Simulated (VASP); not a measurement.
Given:

```xyz
2
Lattice="0.0000 2.0379 2.0379 2.0379 0.0000 2.0379 2.0379 2.0379 0.0000" Properties=species:S:1:pos:R:3 pbc="T T T"
V      0.0000     0.0000     0.0000
N      2.0379     2.0379     2.0379
```

Level of theory: PBEsol GGA, VASP's PBE PAW potentials (set 64) (plane waves; VASP). Numerical set-up: 600 eV cut-off, 14×14×14 Γ-centred mesh, first-order Methfessel-Paxton smearing of 0.10 eV, potentials V_sv N.

Each row applies one change to this cell, which was relaxed at other settings and keeps the small stress of the first row; at a fixed cut-off the stress holds a Pulay part, so it need not integrate to ΔE exactly. Stress is in GPa, positive when the cell is compressed.

```json
[
 {"change": "none", "ΔE (meV/atom)": "0.0", "σxx": "-0.17", "σyy": "-0.17", "σzz": "-0.17", "largest shear component, with its sign (GPa)": "0.00"},
 {"change": "isotropic strain of -1.5 %", "ΔE (meV/atom)": "19.8", "σxx": "17.00", "σyy": "17.00", "σzz": "17.00", "largest shear component, with its sign (GPa)": "0.00"},
 {"change": "uniaxial strain of +3.0 % along y", "ΔE (meV/atom)": "[?]", "σxx": "[?]", "σyy": "[?]", "σzz": "[?]", "largest shear component, with its sign (GPa)": "[?]"},
 {"change": "biaxial strain of +1.0 % in the xz plane", "ΔE (meV/atom)": "[?]", "σxx": "[?]", "σyy": "[?]", "σzz": "[?]", "largest shear component, with its sign (GPa)": "[?]"}
]
```

**Question.** What belongs in the gaps?

**Answer.** 
- biaxial strain of +1.0 % in the xz plane, ΔE (meV/atom): 4.2
- biaxial strain of +1.0 % in the xz plane, σxx: -8.21
- biaxial strain of +1.0 % in the xz plane, σyy: -3.48
- biaxial strain of +1.0 % in the xz plane, σzz: -8.21
- biaxial strain of +1.0 % in the xz plane, largest shear component, with its sign (GPa): 0.00
- uniaxial strain of +3.0 % along y, ΔE (meV/atom): 13.2
- uniaxial strain of +3.0 % along y, σxx: -5.63
- uniaxial strain of +3.0 % along y, σyy: -16.18
- uniaxial strain of +3.0 % along y, σzz: -5.63
- uniaxial strain of +3.0 % along y, largest shear component, with its sign (GPa): 0.00

Failed runs are left out, and for metals the shear rows, which the mesh's noise covers.

The compound is VN in the rock salt structure, which distorts at low temperature. The run is not spin-polarised, so no magnetic state was tried. VASP warned that the highest band is occupied, so more bands are needed.
